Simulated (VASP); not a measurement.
Four VASP jobs (plane waves, PAW):

A. NaF (rock salt), 2 atoms, LDA, static run, 520 eV, 10×10×10 Γ-centred mesh
B. As (a7), 2 atoms, r2SCAN, static run plus bands along high-symmetry lines, 400 eV, 10×10×10 Γ-centred mesh
C. TePb (relaxed from the alpha-GeTe structure, space group R3m), 2 atoms, r2SCAN+SOC, static run, 400 eV, 6×6×6 Γ-centred mesh
D. Ta (bcc), 1 atom, r2SCAN, static run, 520 eV, 15×15×15 Γ-centred mesh

Costs are core time on shared hosts, one run each; read them as rough ratios.

Order them by core time, cheapest first.

A (3 core-seconds), D (30 core-seconds), B (3 core-minutes), C (10 core-minutes)
